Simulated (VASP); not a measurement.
An input for the unnamed code (written as the equivalent of a VASP run, and not itself run):

Unnamed-code input:
```yaml
crystal:
  lattice:
    - [3.7320785, 0.0000000, 0.0000000]
    - [0.0000000, 3.7320785, 0.0000000]
    - [0.0000000, 0.0000000, 3.7320785]
  atoms:
    - { symbol: Mn, position: [0.0000000, 0.5000000, 0.5000000] }
    - { symbol: Mn, position: [0.5000000, 0.0000000, 0.5000000] }
    - { symbol: Mn, position: [0.5000000, 0.5000000, 0.0000000] }
    - { symbol: Pt, position: [0.0000000, 0.0000000, 0.0000000] }
    - { symbol: N, position: [0.5000000, 0.5000000, 0.5000000] }
kpoints:
  mp_grid: { grid: [9, 9, 9] }
hamiltonian:
  xc: pbesol
  pseudopotentials: { kind: paw }
scf:
  occupations: { method: tetrahedron }
  max_iter: 100
output: { forces: true, stress: true, eigenvalues: true }
```

**Question.** Translate this input to VASP (INCAR, KPOINTS, POSCAR, choice of POTCAR).

**Answer.** One answer among several that fit: 
INCAR:
```
SYSTEM = Mn3PtN
PREC = Accurate; ENCUT = 520; LREAL = .False.
LASPH = .True.
EDIFF = 1E-7; NELM = 100; ALGO = Normal
LMAXMIX = 6
ISMEAR = -5
GGA = PS
ISIF = 2
LWAVE = .False.; LCHARG = .True.; LORBIT = 11
NEDOS = 601
LEFG = .True.
```

**KPOINTS**
```
Automatic mesh
0
Gamma
9 9 9
0 0 0
```

### POSCAR
```
Mn3PtN
1
    3.7320784900     0.0000000000     0.0000000000
    0.0000000000     3.7320784900     0.0000000000
    0.0000000000     0.0000000000     3.7320784900
Mn Pt N
3 1 1
Direct
  0.0000000000   0.5000000000   0.5000000000
  0.5000000000   0.0000000000   0.5000000000
  0.5000000000   0.5000000000   0.0000000000
  0.0000000000   0.0000000000   0.0000000000
  0.5000000000   0.5000000000   0.5000000000
```

POTCAR, in this order: Mn_pv Pt N (PBE.64 set). Program: vasp_std.

The two are equivalent in intent, not identical: each code has its own PAW files, so the cut-off isn't converted (ENCUT is set for VASP's; basis.ecutwfc is left out, and the unnamed code then takes the one that its files recommend); the unnamed code stops its SCF on the density residual and VASP on the energy change (EDIFF); the field gradients of LEFG aren't asked of the other code.

The structure comes from a computed database's Mn3PtN entry (Pm-3m); how it stands against other phases isn't given here. It was relaxed first, which changed the volume by -17 %.
